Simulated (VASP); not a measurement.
Here is the system:

```xyz
2
Lattice="1.5898 -2.7536 0.0000 1.5898 2.7536 0.0000 0.0000 0.0000 5.1253" Properties=species:S:1:pos:R:3 pbc="T T T"
Zr     1.5898     0.9179     1.2813
Zr     1.5898    -0.9179     3.8440
```

All values below come from PBEsol GGA, VASP's PBE PAW potentials (set 64) (plane waves; VASP 6.6.1). Run with 480 eV cut-off, 18×18×10 Γ-centred mesh, first-order Methfessel-Paxton smearing of 0.10 eV, potentials Zr_sv.

Each row applies one change to this cell, which was relaxed at other settings and keeps the small stress of the first row; at a fixed cut-off the stress holds a Pulay part, so it need not integrate to ΔE exactly. Stress is in GPa, positive when the cell is compressed.

| change | ΔE (meV/atom) | σxx | σyy | σzz | largest shear component, with its sign (GPa) | largest force (eV/Å) |
|---|---|---|---|---|---|---|
| none | 0.0 | 0.34 | 0.34 | -0.11 | 0.00 | 0.000 |
| uniaxial strain of +0.5 % along z | 0.3 | -0.02 | -0.02 | -0.92 | 0.00 | 0.000 |
| uniaxial strain of -0.5 % along z | 0.2 | 0.72 | 0.72 | 0.72 | 0.00 | 0.000 |
| uniaxial strain of +1.0 % along z | 1.2 | -0.39 | -0.39 | -1.70 | 0.00 | 0.000 |
| uniaxial strain of -1.0 % along z | 1.0 | 1.10 | 1.10 | 1.58 | 0.00 | 0.000 |
| uniaxial strain of +1.5 % along z | 2.6 | -0.74 | -0.74 | -2.46 | 0.00 | 0.000 |
| uniaxial strain of -1.5 % along z | 2.5 | 1.49 | 1.49 | 2.47 | 0.00 | 0.000 |
| uniaxial strain of +2.0 % along z | 4.6 | -1.10 | -1.10 | -3.20 | 0.00 | 0.000 |
| uniaxial strain of -2.0 % along z | 4.5 | 1.88 | 1.88 | 3.42 | 0.00 | 0.000 |
| uniaxial strain of +2.5 % along z | 7.1 | -1.44 | -1.44 | -3.92 | 0.00 | 0.000 |
| uniaxial strain of -2.5 % along z | 7.2 | 2.28 | 2.28 | 4.40 | 0.00 | 0.000 |
| uniaxial strain of +3.0 % along z | 10.0 | -1.78 | -1.78 | -4.62 | 0.00 | 0.000 |
| uniaxial strain of -3.0 % along z | 10.7 | 2.69 | 2.69 | 5.44 | 0.00 | 0.000 |

Failed runs are left out, and for metals the shear rows, which the mesh's noise covers.

The compound is Zr in the hcp structure.
